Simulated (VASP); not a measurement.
Input:

```xyz
6
Lattice="-2.7686 2.8689 4.8791 2.7686 -2.8689 4.8791 2.7686 2.8689 -4.8791" Properties=species:S:1:pos:R:3 pbc="T T T"
Si     4.1529     0.0000     0.0000
Si     1.3843     0.0000     0.0000
S      2.7686     1.7060     3.7372
S      2.7686     1.1629    -1.1419
S      0.0000     1.7060     6.0210
S      0.0000     1.1629     1.1419
```

Computed with PBEsol GGA, VASP's PBE PAW potentials (set 64) (plane waves; VASP). Settings: 400 eV cut-off, 6×6×6 Γ-centred mesh, Gaussian smearing of 0.010 eV, potentials Si S.

Tensors are in the Cartesian frame of the cell as typed. Without a dispersion term in the relaxation, distances and binding between the weakly bound layers, chains or molecules are unreliable, and so is what depends on them.

**Question.** Give the electronic dielectric tensor ε∞ (DFPT, local fields included).

**Answer.** 
```
4.96  0.00  0.00
0.00  3.31  0.00
0.00  0.00  3.53
```

**Question.** Give the Born effective charges.

**Answer.** 
| atom | Z*xx | Z*yy | Z*zz | mean |
|---|---|---|---|---|
| Si1 | 4.26 | 1.31 | 1.40 | 2.32 |
| Si2 | 4.26 | 1.31 | 1.40 | 2.32 |
| S3 | -2.13 | -0.66 | -0.70 | -1.16 |
| S4 | -2.13 | -0.66 | -0.70 | -1.16 |
| S5 | -2.13 | -0.66 | -0.70 | -1.16 |
| S6 | -2.13 | -0.66 | -0.70 | -1.16 |

The compound is SiS2 in the sg72 structure. It was relaxed first.
